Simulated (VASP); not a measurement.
Level of theory: PBEsol GGA, VASP's PBE PAW potentials (set 64) (plane waves; VASP).

The input files of a VASP run:

### INCAR
```
SYSTEM  =  Si
PREC  =  Accurate; ENCUT  =  500; LREAL  =  .FALSE.
LASPH  =  .TRUE.
EDIFF  =  1E-6; NELM  =  100; ALGO  =  Normal
ISMEAR  =  0; SIGMA  =  0.05
GGA  =  PS
IBRION  =  2; NSW  =  30; ISIF  =  3
EDIFFG  =  -0.01
LWAVE  =  .FALSE.; LCHARG  =  .FALSE.
LATTICE_CONSTRAINTS  =  .FALSE. .FALSE. .TRUE.
```

**POSCAR**
```
Si
1
    5.2490533248     0.0000000000     0.0000000000
    0.0000000000     3.7381557438     0.0000000000
    0.0000000000     0.0000000000     3.9462592594
Si
4
Direct
  0.0000000000   0.0000000000   0.0000000000
  0.2500000000   0.0000000000   0.5000000000
  0.5000000000   0.5000000000   0.5000000000
  0.7500000000   0.5000000000   0.0000000000
```

### KPOINTS
```
Automatic mesh
0
Gamma
4 6 6
0 0 0
```

POTCAR, in this order: Si (PBE.64 set). Program: vasp_std.

What VASP printed:

OUTCAR:
```
 ion  position               nearest neighbor table
   1  0.000  0.000  0.000-   4 2.28   4 2.28   2 2.37   2 2.37
   2  0.250  0.000  0.500-   3 2.28   3 2.28   1 2.37   1 2.37
   3  0.500  0.500  0.500-   2 2.28   2 2.28   4 2.37   4 2.37
   4  0.750  0.500  0.000-   1 2.28   1 2.28   3 2.37   3 2.37
  LATTYP: Found a simple orthorhombic cell.
 ALAT       =     3.7381557438
 B/A-ratio  =     1.0556701031
 C/A-ratio  =     1.4041826196
 Subroutine PRICEL returns following result:
  LATTYP: Found a body centered orthorhombic cell.
 ALAT       =     3.7381557438
 B/A-ratio  =     1.0556701031
 C/A-ratio  =     1.4041826196
 Subroutine GETGRP returns: Found  8 space group operations
The static configuration has the point symmetry C_2v.
 The point group associated with its full space group is D_2h.
The dynamic configuration has the point symmetry C_2v.
 Subroutine INISYM returns: Found  8 space group operations
 Subroutine IBZKPT returns following result:
 Found     48 irreducible k-points:

 Following reciprocal coordinates:
            Coordinates               Weight
  0.000000  0.000000  0.000000      1.000000
  0.250000  0.000000  0.000000      2.000000
  0.500000  0.000000  0.000000      1.000000
  0.000000  0.166667  0.000000      2.000000
  0.250000  0.166667  0.000000      4.000000
  0.500000  0.166667  0.000000      2.000000
  0.000000  0.333333  0.000000      2.000000
  0.250000  0.333333  0.000000      4.000000
  0.500000  0.333333  0.000000      2.000000
  0.000000  0.500000  0.000000      1.000000
  0.250000  0.500000  0.000000      2.000000
  0.500000  0.500000  0.000000      1.000000
  0.000000  0.000000  0.166667      2.000000
  0.250000  0.000000  0.166667      4.000000
  0.500000  0.000000  0.166667      2.000000
  0.000000  0.166667  0.166667      4.000000
...
```

### OSZICAR
```
       N       E                     dE             d eps       ncg     rms          rms(c)
DAV:   1     0.293902447172E+02    0.29390E+02   -0.59458E+03  1152   0.103E+03
DAV:   2    -0.211529496619E+02   -0.50543E+02   -0.46289E+02  1624   0.140E+02
DAV:   3    -0.233166933902E+02   -0.21637E+01   -0.21330E+01  1472   0.281E+01
DAV:   4    -0.233499682661E+02   -0.33275E-01   -0.33221E-01  1388   0.437E+00
DAV:   5    -0.233507840814E+02   -0.81582E-03   -0.81542E-03  1472   0.588E-01    0.737E+00
DAV:   6    -0.229950912508E+02    0.35569E+00   -0.18539E-01  1308   0.244E+00    0.443E+00
DAV:   7    -0.228425181608E+02    0.15257E+00   -0.34091E-01  1312   0.334E+00    0.320E-01
DAV:   8    -0.228428041087E+02   -0.28595E-03   -0.23574E-02  1332   0.107E+00    0.144E-01
DAV:   9    -0.228427694422E+02    0.34667E-04   -0.10945E-03  1392   0.230E-01    0.991E-02
DAV:  10    -0.228428055545E+02   -0.36112E-04   -0.10191E-04  1352   0.713E-02    0.241E-02
DAV:  11    -0.228428069642E+02   -0.14096E-05   -0.30399E-05  1352   0.358E-02    0.106E-02
DAV:  12    -0.228428070892E+02   -0.12509E-06   -0.22556E-06  1232   0.102E-02
   1 F= -.22842807E+02 E0= -.22842706E+02  d E =-.228428E+02
       N       E                     dE             d eps       ncg     rms          rms(c)
DAV:   1    -0.228657872948E+02   -0.22980E-01   -0.20432E+00  1296   0.921E+00    0.877E-01
DAV:   2    -0.228634288407E+02    0.23585E-02   -0.11560E-01  1312   0.248E+00    0.398E-01
DAV:   3    -0.228569165333E+02    0.65123E-02   -0.11734E-02  1304   0.766E-01    0.946E-02
DAV:   4    -0.228569679018E+02   -0.51368E-04   -0.19944E-03  1368   0.285E-01    0.676E-02
DAV:   5    -0.228569503141E+02    0.17588E-04   -0.35874E-05  1392   0.453E-02    0.311E-02
DAV:   6    -0.228569463218E+02    0.39923E-05   -0.18245E-05  1308   0.280E-02    0.477E-03
DAV:   7    -0.228569466836E+02   -0.36177E-06   -0.23265E-06  1088   0.101E-02
   2 F= -.22856947E+02 E0= -.22856510E+02  d E =-.141396E-01
       N       E                     dE             d eps       ncg     rms          rms(c)
DAV:   1    -0.228751043638E+02   -0.18158E-01   -0.35916E-01  1268   0.386E+00    0.353E-01
DAV:   2    -0.228748302252E+02    0.27414E-03   -0.19898E-02  1316   0.104E+00    0.173E-01
DAV:   3    -0.228736095180E+02    0.12207E-02   -0.19144E-03  1308   0.315E-01    0.440E-02
DAV:   4    -0.228735922196E+02    0.17298E-04   -0.46157E-04  1352   0.132E-01    0.246E-02
DAV:   5    -0.228735864999E+02    0.57197E-05   -0.13570E-05  1308   0.277E-02    0.808E-03
DAV:   6    -0.228735857365E+02    0.76345E-06   -0.11265E-06   728   0.719E-03
   3 F= -.22873586E+02 E0= -.22873331E+02  d E =-.307786E-01
       N       E                     dE             d eps       ncg     rms          rms(c)
DAV:   1    -0.228735824110E+02    0.40889E-05   -0.26296E-04  1292   0.105E-01    0.997E-03
DAV:   2    -0.228735822855E+02    0.12557E-06   -0.14066E-05  1324   0.276E-02    0.482E-03
DAV:   3    -0.228735815068E+02    0.77867E-06   -0.13197E-06   772   0.857E-03
   4 F= -.22873582E+02 E0= -.22873329E+02  d E =-.307744E-01
       N       E                     dE             d eps       ncg     rms          rms(c)
DAV:   1    -0.228758590132E+02   -0.22767E-02   -0.21172E-02  1252   0.934E-01    0.127E-01
DAV:   2    -0.228753722528E+02    0.48676E-03   -0.92394E-04  1340   0.208E-01    0.719E-02
DAV:   3    -0.228751928984E+02    0.17935E-03   -0.49883E-04  1328   0.136E-01    0.158E-02
DAV:   4    -0.228751935146E+02   -0.61624E-06   -0.49403E-05  1312   0.498E-02    0.113E-02
DAV:   5    -0.228751910644E+02    0.24502E-05   -0.15763E-06   776   0.899E-03    0.451E-03
DAV:   6    -0.228751906239E+02    0.44048E-06   -0.48098E-07   640   0.529E-03
   5 F= -.22875191E+02 E0= -.22874908E+02  d E =-.160912E-02
       N       E                     dE             d eps       ncg     rms          rms(c)
DAV:   1    -0.228753913459E+02   -0.20028E-03   -0.27598E-03  1252   0.338E-01    0.451E-02
DAV:   2    -0.228753268870E+02    0.64459E-04   -0.12118E-04  1340   0.751E-02    0.256E-02
DAV:   3    -0.228753025571E+02    0.24330E-04   -0.65778E-05  1344   0.495E-02    0.585E-03
DAV:   4    -0.228753023659E+02    0.19122E-06   -0.65695E-06  1196   0.182E-02
   6 F= -.22875302E+02 E0= -.22874997E+02  d E =-.172086E-02
```

**OUTCAR**
```
------------------------ aborting loop because EDIFF is reached ----------------------------------------
  FORCE on cell =-STRESS in cart. coord.  units (eV):
  Direction    XX          YY          ZZ          XY          YZ          ZX
  --------------------------------------------------------------------------------------
  Total        2.5493890      3.1566396      0.0081589      0.0000000      0.0000000      0.0000000
  in kB       52.9747087     65.5929956      0.1695359      0.0000000      0.0000000      0.0000000
  external PRESSURE =      39.5790800 kB  Pullay stress =       0.0000000 kB
  volume of cell :       77.10
      direct lattice vectors                 reciprocal lattice vectors
     5.249053325  0.000000000  0.000000000     0.190510543  0.000000000  0.000000000
     0.000000000  3.738155744  0.000000000     0.000000000  0.267511594  0.000000000
     0.000000000  0.000000000  3.929522123     0.000000000  0.000000000  0.254483871
 POSITION                                       TOTAL-FORCE (eV/Angst)
 -----------------------------------------------------------------------------------
      0.02305      0.00000      3.92952        -0.003992      0.000000      0.000000
      1.28921      3.73816      1.96476         0.003992      0.000000      0.000000
      2.64758      1.86908      1.96476        -0.003992     -0.000000      0.000000
      3.91374      1.86908      3.92952         0.003992     -0.000000      0.000000
 -----------------------------------------------------------------------------------
    total drift:                                0.000000     -0.000000      0.000000
  FREE ENERGIE OF THE ION-ELECTRON SYSTEM (eV)
  ---------------------------------------------------
  free  energy   TOTEN  =       -22.8753023659 eV

  energy  without entropy=      -22.8746925559  energy(sigma->0) =      -22.87499746

 reached required accuracy - stopping structural energy minimisation
```
(Selected blocks of OUTCAR.)

CONTCAR:
```
Si
   1.00000000000000
     5.2490533248000002    0.0000000000000000    0.0000000000000000
     0.0000000000000000    3.7381557438000002    0.0000000000000000
     0.0000000000000000    0.0000000000000000    3.9295221231177000
  Si
     4
Direct
     0.0043914910414267    0.0000000000000000    1.0000000000000000
     0.2456085089585733    1.0000000000000000    0.5000000000000000
     0.5043914910414268    0.5000000000000000    0.5000000000000000
     0.7456085089585732    0.5000000000000000    1.0000000000000000
```

OUTCAR:
```
 val. band max:        6.2261391377   @ k =   0.0000   0.0000   0.1667

 cond. band min:       6.3085876735   @ k =   0.0000   0.0000   0.0000


 Fermi energy:         6.3010745453

 k-point     1 :       0.0000    0.0000    0.0000
  band No.  band energies     occupation
      1      -6.0743      2.00000
      2      -1.7239      2.00000
      3      -1.5611      2.00000
      4       2.7135      2.00000
      5       3.3980      2.00000
      6       5.8616      2.00000
      7       6.1385      2.00000
      8       6.3086      0.83171
      9       6.3852      0.01740
     10       6.9163      0.00000
     11       8.4744      0.00000
     12       8.5046      0.00000

 k-point     2 :       0.2500    0.0000    0.0000
  band No.  band energies     occupation
      1      -5.7806      2.00000
      2      -3.5051      2.00000
      3       0.5251      2.00000
      4       2.9814      2.00000
      5       3.6579      2.00000
      6       4.9555      2.00000
      7       4.9714      2.00000
      8       5.5492      2.00000
      9       6.3202      0.58910
     10       7.5661      0.00000
     11       7.9935      0.00000
     12       9.7650      0.00000

 k-point     3 :       0.5000    0.0000    0.0000
  band No.  band energies     occupation
      1      -4.9110      2.00000
      2      -4.9110      2.00000
      3       2.7916      2.00000
      4       2.7916      2.00000
      5       3.7643      2.00000
      6       3.7643      2.00000
      7       4.4139      2.00000
      8       4.4139      2.00000
      9       6.9897      0.00000
     10       6.9897      0.00000
     11       9.2868      0.00000
     12       9.2868      0.00000

 k-point     4 :       0.0000    0.1667    0.0000
  band No.  band energies     occupation
      1      -5.8137      2.00000
      2      -1.6900      2.00000
      3      -1.4477      2.00000
      4       2.2553      2.00000
      5       2.9253      2.00000
      6       4.7837      2.00000
...
```

The compound is Si in the diamond structure. This cell stands for a (110) film, as a strained bulk crystal without surfaces: a and b are held at a nominal strain of -3 % each, and c relaxes. The ratio a/b isn't quite the √2 of cubic silicon, so the strains measured from the cubic crystal differ somewhat from -3 % and from each other. Symmetry was kept, so distortions that lower it aren't found.
